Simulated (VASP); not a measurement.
# A slab model of 1T-ZrS2 bilayer, AB, part 3 of 3

Aim: model 1T-ZrS2 bilayer, AB by a slab and find how far its highest filled level lies below the vacuum.

VASP 6.6.1; PBEsol with D3(BJ); plane waves and PAW (S, Zr_sv).

So far. Step 2 (Surface relaxation): The run ended after 29 ionic steps, 0.587 eV below its first step, once forces and stress met EDIFFG = -0.02. Step 3 (Potential and states of the slab): The vacuum level lies 6.27 eV above the highest filled level at the upper face; both faces agree, as the slab has next to no dipole.

### 4. The slab in a field, field -0.1

A field across the slab, with the atoms held, gives the electronic response: the dipole changes linearly with the field, and the energy has a linear term from the slab's own dipole and a quadratic one from its polarisability.

INCAR

```
SYSTEM = ZrS2
PREC = Normal
ENCUT = 340
EDIFF = 1E-06
NELM = 120
ISMEAR = -1
SIGMA = 0.05
LREAL = .FALSE.
ALGO = Fast
GGA = PS
IVDW = 12
NBANDS = 30
LASPH = .TRUE.
LORBIT = 11
LWAVE = .FALSE.
LCHARG = .FALSE.
KPAR = 2
IDIPOL = 3
LDIPOL = .TRUE.
DIPOL = 0.5 0.5 0.5
EFIELD = -0.1
LVHAR = .TRUE.
```

POSCAR

```
ZrS2
1.0
    3.5975066516      0.0000000000      0.0000000000
   -1.7987533258      3.1155321505      0.0000000000
    0.0000000000      0.0000000000     27.3016082603
S Zr
4 2
Direct
    0.6666666667      0.3333333333      0.3418231662
    0.3333333333      0.6666666667      0.4488468890
    0.0000000000      0.0000000000      0.5511531110
    0.6666666667      0.3333333333      0.6581768338
    0.0000000000      0.0000000000      0.3954017141
    0.3333333333      0.6666666667      0.6045982859
```

KPOINTS

```
Automatic mesh
0
Gamma
12 12 1
0 0 0
```

PAW data sets: S and Zr_sv (PBE family, release 64).

The run is started by

```
$ mpirun -np 2 vasp_std
```

What it wrote:

```text
[banner, memory and clock lines left out]
running    2 mpi-ranks, on    1 nodes
 distrk:  each k-point on    1 cores,    2 groups
 distr:  one band on    1 cores,    1 groups

 POSCAR found type information on POSCAR S Zr
 POSCAR found :  2 types and       6 ions
 [... a notice as in an earlier step ...]

 LDA part: xc-table for (Slater+PW92), standard interpolation
 POSCAR, INCAR and KPOINTS ok, starting setup
 FFT: planning ... GRIDC
 FFT: planning ... GRID_SOFT
 FFT: planning ... GRID
 WAVECAR not read
 entering main loop
       N       E                     dE             d eps       ncg     rms          rms(c)
DAV:   1     0.338311592043E+03    0.33831E+03   -0.18461E+04  1396   0.962E+02
DAV:   2    -0.985981342162E+01   -0.34817E+03   -0.33868E+03  1544   0.277E+02
DAV:   3    -0.462439883820E+02   -0.36384E+02   -0.35956E+02  1720   0.808E+01
DAV:   4    -0.487701159958E+02   -0.25261E+01   -0.25201E+01  1884   0.195E+01
DAV:   5    -0.488413072637E+02   -0.71191E-01   -0.71184E-01  1630   0.271E+00    0.249E+01
RMM:   6    -0.449799284612E+02    0.38614E+01   -0.10117E+01  1342   0.132E+01    0.118E+01
RMM:   7    -0.451150256628E+02   -0.13510E+00   -0.67260E+00  1573   0.906E+00    0.412E+00
RMM:   8    -0.450928719690E+02    0.22154E-01   -0.17804E+00  1339   0.665E+00    0.215E+00
RMM:   9    -0.450028219094E+02    0.90050E-01   -0.57847E-01  1673   0.362E+00    0.869E-01
RMM:  10    -0.450060484077E+02   -0.32265E-02   -0.13683E-01  1915   0.149E+00    0.566E-01
RMM:  11    -0.450099088538E+02   -0.38604E-02   -0.58229E-02  2008   0.746E-01    0.553E-01
RMM:  12    -0.450126555605E+02   -0.27467E-02   -0.22867E-02  2024   0.480E-01    0.771E-01
RMM:  13    -0.450155596377E+02   -0.29041E-02   -0.92665E-02  2137   0.148E+00    0.877E-01
RMM:  14    -0.450092779946E+02    0.62816E-02   -0.17451E-02  1676   0.723E-01    0.191E-01
RMM:  15    -0.450095588170E+02   -0.28082E-03   -0.58189E-03  1895   0.321E-01    0.777E-02
RMM:  16    -0.450097743581E+02   -0.21554E-03   -0.13095E-03  2002   0.140E-01    0.536E-02
RMM:  17    -0.450098685780E+02   -0.94220E-04   -0.49702E-04  2059   0.740E-02    0.541E-02
RMM:  18    -0.450099873187E+02   -0.11874E-03   -0.21127E-04  1929   0.485E-02    0.278E-02
RMM:  19    -0.450101394349E+02   -0.15212E-03   -0.13058E-04  1905   0.402E-02    0.965E-03
RMM:  20    -0.450102030218E+02   -0.63587E-04   -0.91661E-05  2014   0.371E-02    0.255E-02
RMM:  21    -0.450102327721E+02   -0.29750E-04   -0.29163E-05  1779   0.238E-02    0.133E-02
RMM:  22    -0.450102518728E+02   -0.19101E-04   -0.14397E-05  1672   0.153E-02    0.840E-03
WARNING in EDDRMM: call to ZHEGV failed, returncode =   6  3      9
RMM:  23    -0.450102648053E+02   -0.12933E-04   -0.12854E-05  1718   0.160E-02    0.681E-03
WARNING in EDDRMM: call to ZHEGV failed, returncode =   6  3     14
RMM:  24    -0.450102696143E+02   -0.48090E-05   -0.38229E-06  1292   0.937E-03    0.429E-03
RMM:  25    -0.450102723538E+02   -0.27395E-05   -0.96539E-07  1028   0.624E-03    0.352E-03
WARNING in EDDRMM: call to ZHEGV failed, returncode =   6  3     22
RMM:  26    -0.450102735379E+02   -0.11841E-05   -0.29679E-06  1218   0.696E-03    0.103E-03
RMM:  27    -0.450102747650E+02   -0.12271E-05   -0.36069E-07   850   0.497E-03    0.715E-04
RMM:  28    -0.450102750518E+02   -0.28682E-06   -0.81431E-07   852   0.494E-03
   1 F= -.46610420E+02 E0= -.46610397E+02  d E =-.450089E-04
```

It took 61 s on 2 MPI ranks of AMD EPYC 7R43, shared host; peak memory 0.4 GiB.

OUTCAR, selected parts (step 4):

```text
 Found     19 irreducible k-points:

   NELECT =      48.0000    total number of electrons

 dipolmoment           0.000000      0.000000     -0.059827 electrons x Angstroem

 E-fermi :  -1.1311

 k-point     1 :       0.0000    0.0000    0.0000
  band No.  band energies     occupation
    ...
     20      -1.8756      2.00000
     21      -1.5937      1.99981
     22      -1.5937      1.99981
     23      -1.4495      1.99658
     24      -1.4495      1.99658
     25       0.0696      0.00000
     26       0.0696      0.00000
     27       0.1558      0.00000
     28       0.1558      0.00000
     29       0.9457      0.00000
    ...

 k-point     2 :       0.0833    0.0000    0.0000
  band No.  band energies     occupation
    ...
     20      -2.1464      2.00000
     21      -1.9595      2.00000
     22      -1.8220      2.00000
     23      -1.7495      1.99999
     24      -1.6708      1.99996
     25       0.1286      0.00000
     26       0.2337      0.00000
     27       0.3353      0.00000
     28       0.4348      0.00000
     29       1.0434      0.00000
    ...

 Edisp (eV)   -1.60014

  Total      -0.20168    -0.20168    -0.29897     0.00000     0.00000    -0.00000
  in kB      -1.05596    -1.05596    -1.56536     0.00000     0.00000    -0.00000
  external pressure =       -1.23 kB  Pullay stress =        0.00 kB

 POSITION                                       TOTAL-FORCE (eV/Angst)
 -----------------------------------------------------------------------------------
      1.79875      1.03851      9.33232         0.000000      0.000000     -0.017272
     -0.00000      2.07702     12.25424        -0.000000      0.000000     -0.023379
      0.00000      0.00000     15.04737         0.000000      0.000000     -0.012227
      1.79875      1.03851     17.96929        -0.000000     -0.000000     -0.021044
      0.00000      0.00000     10.79510        -0.000000     -0.000000      0.037125
     -0.00000      2.07702     16.50651        -0.000000      0.000000      0.036798
 -----------------------------------------------------------------------------------
    total drift:                                0.000003     -0.000002     -0.001477

  FREE ENERGIE OF THE ION-ELECTRON SYSTEM (eV)
  ---------------------------------------------------
  free  energy   TOTEN  =       -46.6104196947 eV

  energy  without entropy=      -46.6103746858  energy(sigma->0) =      -46.61039719

 vacuum level on the upper side and lower side of the slab         5.644         3.967

 total charge
# of ion       s       p       d       tot
------------------------------------------
    1        1.340   2.401   0.000   3.741
    2        1.343   2.396   0.000   3.739
    3        1.342   2.398   0.000   3.741
    4        1.341   2.398   0.000   3.739
    5        2.178   6.028   1.495   9.700
    6        2.178   6.028   1.494   9.700
--------------------------------------------------
tot          9.722  21.649   2.989  34.360

[... 9 parts as in an earlier step ...]

[... 5 further parts left out ...]
```

This step gave:

* electronic cycles: 28
* Fermi energy: -1.131 eV
* dipole moment: 0, 0, -0.05983 e·Å
* gap on the k-mesh: 0.6738 eV
* least direct gap on the k-mesh: 1.519 eV

The planar average of the electrostatic potential oscillates, so the rows of the table below give means over windows of 1 Å about each position, cut where the curve ends. Its maxima inside the range that stand out by 2 % of the span (Å: eV): 7.2: 5.73, 10.0: -7.03, 11.6: -7.15, 13.7: 5.00, 15.7: -7.08, 17.3: -6.93, 26.9: 6.78. Its minima: 0.4: 5.10, 9.4: -10.5, 10.8: -14.5, 12.1: -10.5, 15.2: -10.4, 16.5: -14.4, 17.9: -10.4.

Zero at the Fermi level. Table of planar average of the electrostatic potential by height; means over each step:

| height (Å) | planar average of the electrostatic potential (eV) |
| --- | --- |
| 0 | 5.36 |
| 1 | 5.15 |
| 2 | 5.25 |
| 3 | 5.35 |
| 4 | 5.45 |
| 5 | 5.55 |
| 6 | 5.65 |
| 7 | 5.72 |
| 8 | 4.95 |
| 9 | -5.25 |
| 10 | -9.00 |
| 11 | -12.4 |
| 12 | -8.88 |
| 13 | 0.453 |
| 14 | 3.47 |
| 15 | -8.08 |
| 16 | -10.3 |
| 17 | -10.4 |
| 18 | -8.09 |
| 19 | 3.64 |
| 20 | 6.00 |
| 21 | 6.18 |
| 22 | 6.29 |
| 23 | 6.39 |
| 24 | 6.49 |
| 25 | 6.59 |
| 26 | 6.69 |
| 27 | 6.68 |

VASP counts the dipole in electrons times Å, so a positive number points the physical dipole along −c. A positive EFIELD is likewise a physical field along −c.

Energy at zero smearing: -46.61040 eV.

### 5. The slab in a field, field 0.1

Changes to INCAR since step 4:

```diff
@@ -20,3 +20,3 @@
 DIPOL = 0.5 0.5 0.5
-EFIELD = -0.1
+EFIELD = 0.1
 LVHAR = .TRUE.
```

POSCAR is that of step 4.

KPOINTS is that of step 4.

The run is started by

```
$ mpirun -np 2 vasp_std
```

What it wrote:

```text
[... set-up lines as in an earlier step ...]
 entering main loop
       N       E                     dE             d eps       ncg     rms          rms(c)
DAV:   1     0.326717802401E+03    0.32672E+03   -0.18597E+04  1420   0.962E+02
DAV:   2    -0.111503429733E+02   -0.33787E+03   -0.33005E+03  1556   0.275E+02
DAV:   3    -0.463679463112E+02   -0.35218E+02   -0.34849E+02  1722   0.783E+01
DAV:   4    -0.487708184702E+02   -0.24029E+01   -0.23966E+01  1872   0.187E+01
DAV:   5    -0.488410314764E+02   -0.70213E-01   -0.70204E-01  1618   0.273E+00    0.249E+01
RMM:   6    -0.449795556362E+02    0.38615E+01   -0.10146E+01  1345   0.132E+01    0.118E+01
RMM:   7    -0.451197232008E+02   -0.14017E+00   -0.67677E+00  1587   0.905E+00    0.414E+00
RMM:   8    -0.450987245606E+02    0.20999E-01   -0.18181E+00  1326   0.670E+00    0.220E+00
RMM:   9    -0.450006240075E+02    0.98101E-01   -0.56496E-01  1655   0.367E+00    0.837E-01
RMM:  10    -0.450065697191E+02   -0.59457E-02   -0.14927E-01  1924   0.149E+00    0.589E-01
RMM:  11    -0.450108012956E+02   -0.42316E-02   -0.59494E-02  2021   0.751E-01    0.626E-01
RMM:  12    -0.450121963904E+02   -0.13951E-02   -0.22357E-02  2111   0.464E-01    0.769E-01
RMM:  13    -0.450491613228E+02   -0.36965E-01   -0.11070E-01  2143   0.152E+00    0.241E+00
RMM:  14    -0.450114760235E+02    0.37685E-01   -0.27133E-01  2160   0.270E+00    0.666E-01
RMM:  15    -0.450115754947E+02   -0.99471E-04   -0.10030E-02  1832   0.444E-01    0.551E-01
RMM:  16    -0.450117883337E+02   -0.21284E-03   -0.18134E-03  1956   0.149E-01    0.555E-01
RMM:  17    -0.450108003506E+02    0.98798E-03   -0.62608E-04  1533   0.144E-01    0.416E-01
RMM:  18    -0.450100507283E+02    0.74962E-03   -0.12997E-02  2166   0.520E-01    0.157E-01
RMM:  19    -0.450099208734E+02    0.12985E-03   -0.13045E-03  1703   0.216E-01    0.495E-02
RMM:  20    -0.450100182180E+02   -0.97345E-04   -0.21473E-04  1768   0.760E-02    0.220E-02
RMM:  21    -0.450101396289E+02   -0.12141E-03   -0.11360E-04  1787   0.381E-02    0.284E-02
RMM:  22    -0.450102279469E+02   -0.88318E-04   -0.19811E-04  1936   0.649E-02    0.845E-02
RMM:  23    -0.450102326567E+02   -0.47098E-05   -0.68327E-05  1691   0.494E-02    0.345E-02
RMM:  24    -0.450102501750E+02   -0.17518E-04   -0.68820E-05  1840   0.404E-02    0.650E-03
WARNING in EDDRMM: call to ZHEGV failed, returncode =   6  3     13
RMM:  25    -0.450102610228E+02   -0.10848E-04   -0.10436E-05  1572   0.184E-02    0.772E-03
RMM:  26    -0.450102686613E+02   -0.76384E-05   -0.57565E-06  1283   0.137E-02    0.454E-03
RMM:  27    -0.450102708014E+02   -0.21401E-05   -0.13045E-06   979   0.709E-03    0.344E-03
WARNING in EDDRMM: call to ZHEGV failed, returncode =   6  3      9
RMM:  28    -0.450102732279E+02   -0.24266E-05   -0.24468E-06  1025   0.687E-03    0.359E-03
RMM:  29    -0.450102743774E+02   -0.11495E-05   -0.58455E-07   761   0.454E-03    0.319E-03
RMM:  30    -0.450102754310E+02   -0.10536E-05   -0.14232E-06   904   0.466E-03    0.141E-03
WARNING in EDDRMM: call to ZHEGV failed, returncode =   6  3     26
RMM:  31    -0.450102760340E+02   -0.60300E-06   -0.41043E-07   782   0.368E-03
   1 F= -.46610421E+02 E0= -.46610398E+02  d E =-.449658E-04
```

Elapsed: 67 s, on 2 MPI ranks; peak memory 0.41 GiB; 2.2 min of CPU time.

OUTCAR, selected parts (step 5):

```text
   NELECT =      48.0000    total number of electrons

 dipolmoment           0.000000      0.000000      0.059837 electrons x Angstroem

 E-fermi :  -1.1309

 k-point     1 :       0.0000    0.0000    0.0000
  band No.  band energies     occupation
    ...
     20      -1.8755      2.00000
     21      -1.5936      1.99981
     22      -1.5936      1.99981
     23      -1.4494      1.99658
     24      -1.4494      1.99658
     25       0.0698      0.00000
     26       0.0698      0.00000
     27       0.1560      0.00000
     28       0.1560      0.00000
     29       0.9459      0.00000
    ...

 Edisp (eV)   -1.60014

  Total      -0.20013    -0.20013    -0.29828    -0.00000     0.00000    -0.00000
  in kB      -1.04784    -1.04784    -1.56176    -0.00000     0.00000    -0.00000
  external pressure =       -1.22 kB  Pullay stress =        0.00 kB

 POSITION                                       TOTAL-FORCE (eV/Angst)
 -----------------------------------------------------------------------------------
      1.79875      1.03851      9.33232        -0.000000     -0.000000      0.021483
     -0.00000      2.07702     12.25424        -0.000000     -0.000000      0.012074
      0.00000      0.00000     15.04737         0.000000     -0.000000      0.023522
      1.79875      1.03851     17.96929         0.000000      0.000000      0.017566
      0.00000      0.00000     10.79510        -0.000000     -0.000000     -0.037103
     -0.00000      2.07702     16.50651        -0.000000     -0.000000     -0.037543
 -----------------------------------------------------------------------------------
    total drift:                                0.000003     -0.000002     -0.000521

  FREE ENERGIE OF THE ION-ELECTRON SYSTEM (eV)
  ---------------------------------------------------
  free  energy   TOTEN  =       -46.6104206769 eV

  energy  without entropy=      -46.6103757111  energy(sigma->0) =      -46.61039819

 vacuum level on the upper side and lower side of the slab         3.967         5.644

[... 9 parts as in an earlier step ...]

[... 8 further parts left out ...]
```

This step gave:

* electronic cycles: 31
* dipole moment: 0, 0, 0.05984 e·Å
* gap on the k-mesh: 0.6739 eV

The planar average of the electrostatic potential oscillates, so the rows of the table below give means over windows of 1 Å about each position, cut where the curve ends. Its maxima inside the range that stand out by 2 % of the span (Å: eV): 0.4: 6.78, 10.0: -6.93, 11.6: -7.08, 13.7: 5.00, 15.7: -7.15, 17.3: -7.03, 20.3: 5.73. Its minima: 9.4: -10.4, 10.8: -14.4, 12.1: -10.4, 15.2: -10.5, 16.5: -14.5, 17.9: -10.5, 26.9: 5.10.

Zero at the Fermi level. Planar average of the electrostatic potential against height; means over each step:

| height (Å) | planar average of the electrostatic potential (eV) |
| --- | --- |
| 0 | 6.51 |
| 1 | 6.72 |
| 2 | 6.62 |
| 3 | 6.52 |
| 4 | 6.42 |
| 5 | 6.32 |
| 6 | 6.22 |
| 7 | 6.08 |
| 8 | 5.15 |
| 9 | -5.14 |
| 10 | -8.90 |
| 11 | -12.3 |
| 12 | -8.81 |
| 13 | 0.498 |
| 14 | 3.45 |
| 15 | -8.15 |
| 16 | -10.4 |
| 17 | -10.5 |
| 18 | -8.19 |
| 19 | 3.49 |
| 20 | 5.69 |
| 21 | 5.68 |
| 22 | 5.58 |
| 23 | 5.48 |
| 24 | 5.38 |
| 25 | 5.28 |
| 26 | 5.18 |
| 27 | 5.19 |

Energy at zero smearing: -46.61040 eV.

### 6. Putting the energies together

This step: slab, PBEsol + D3(BJ); plane waves and PAW (VASP 6.6.1).

No new run; the numbers come from the runs before.

This step gave:

```
polarisability per area of the slab or monolayer : 0.7687 Å
ionisation potential at the upper face           : 6.267 eV
```

VASP counts both for electrons: a positive EFIELD is a field along -c, and a positive dipole, in electrons times A, points along -c. Field, by row:

| EFIELD (eV/Å) | dipole along z (e Å) | energy change (eV) |
| --- | --- | --- |
| -0.1 | -0.05983 | -0.002988 |
| 0 | 0 | 0 |
| 0.1 | 0.05984 | -0.002989 |

The polarisability is the slope of the dipole against the field, as a volume for each unit of area.

### 7. Summary of results

* ionisation potential of the clean slab: 6.27 eV
* polarisability per area of the slab or monolayer: 0.769 Å

The ionisation potential is 6.27 eV at both faces. The atom that ends on top (S) moved inwards by 0.33 Å, counted from the mean of all atoms. Semilocal band edges put the ionisation potential too low and the gap too small. The slab has a gap, so the level below the vacuum is counted from the highest filled level.

[Lines on the potential files, build, host, timing and source positions are cut from VASP's logs without a mark.]

[Logs are printed without paths, hosts, clocks, repeated set-up lines and the standing remarks that a program may print on its own settings, such as how far it seeks lower states.]

[Hosts, paths, dates, database ids (printed as entryN), source tags and the programs' standing remarks are cut or masked in the printed files.]

[Runs that stopped without an error message from VASP are left out.]

[In band tables of VASP the shares of atoms and orbitals are scaled to a sum of 1 inside the atoms' spheres.]
